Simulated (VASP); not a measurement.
All values below come from LDA (Ceperley-Alder, Perdew-Zunger), VASP's LDA PAW potentials (set 64) (plane waves; VASP).

Input for VASP

### KPOINTS
```
Automatic mesh
0
Gamma
6 6 6
0 0 0
```

File POSCAR:
```
SrTe
1
    0.0000000000     3.3300000000     3.3300000000
    3.3300000000     0.0000000000     3.3300000000
    3.3300000000     3.3300000000     0.0000000000
Sr Te
1 1
Direct
  0.0000000000   0.0000000000   0.0000000000
  0.5000000000   0.5000000000   0.5000000000
```

**INCAR**
```
SYSTEM = SrTe
PREC = Accurate
ENCUT = 520
EDIFF = 1E-6
NELM = 100
ALGO = Normal
LREAL = .FALSE.
LASPH = .TRUE.
ISMEAR = 0
SIGMA = 0.05
LMAXMIX = 4
LWAVE = .FALSE.
LCHARG = .FALSE.
IBRION = 2
ISIF = 3
NSW = 60
EDIFFG = -0.01
```

POTCAR, in this order: Sr_sv Te (LDA.64 set). Program: vasp_std.

Energy and stress use the plane-wave basis of the starting cell. Unless said otherwise, spin-orbit coupling is left out, though it shifts the bands of the heavy elements here.

Question: Estimate the energy per atom (σ→0), volume per atom, band gap (on the k-mesh).

Answer: 
* **energy per atom (σ→0)**: -4.629 eV/atom
* **band gap (on the k-mesh)**: 1.42 eV
* **volume per atom**: 34.90 Å³/atom

File OSZICAR:
```
...
       N       E                     dE             d eps       ncg     rms          rms(c)
DAV:   1    -0.926538966201E+01   -0.76762E-02   -0.17058E-01   436   0.333E+00    0.743E-01
DAV:   2    -0.926049078430E+01    0.48989E-02   -0.15030E-02   484   0.108E+00    0.381E-01
DAV:   3    -0.925867396553E+01    0.18168E-02   -0.29343E-03   652   0.375E-01    0.312E-01
DAV:   4    -0.925848704142E+01    0.18692E-03   -0.92342E-04   684   0.183E-01    0.144E-01
DAV:   5    -0.925852880116E+01   -0.41760E-04   -0.32071E-04   660   0.102E-01    0.203E-02
DAV:   6    -0.925852959538E+01   -0.79422E-06   -0.55786E-06   448   0.189E-02
   3 F= -.92585296E+01 E0= -.92585296E+01  d E =-.259072E-01
```

The compound is SrTe in the rock salt structure. This run relaxes it. Symmetry was kept, so distortions that lower it aren't found.
